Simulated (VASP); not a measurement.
Here is the system:

```
CdF2
1.0
    0.00000     2.66032     2.67517
    2.67865     0.00000     2.67517
    2.67865     2.66032     0.00000
Cd F
1 2
Direct
  0.00000   0.00000   0.00000
  0.25000   0.25000   0.25000
  0.74567   0.75433   0.75433
```

Calculation: PBE GGA, VASP's PBE PAW potentials (set 64) (plane waves; VASP). Settings: 520 eV cut-off, 7×7×7 Γ-centred mesh, Gaussian smearing of 0.050 eV, potentials Cd F.

What does the run give for the energy per atom (σ→0), pressure, largest force?

* **energy per atom (σ→0)**: -3.603 eV/atom
* **pressure**: 9.54 GPa
* **largest force**: 0.128 eV/Å

Only differences to runs with the same potentials and settings are physical.

The compound is CdF2 in the fluorite structure. The cell was not relaxed at this level, atoms are displaced from their ideal sites.
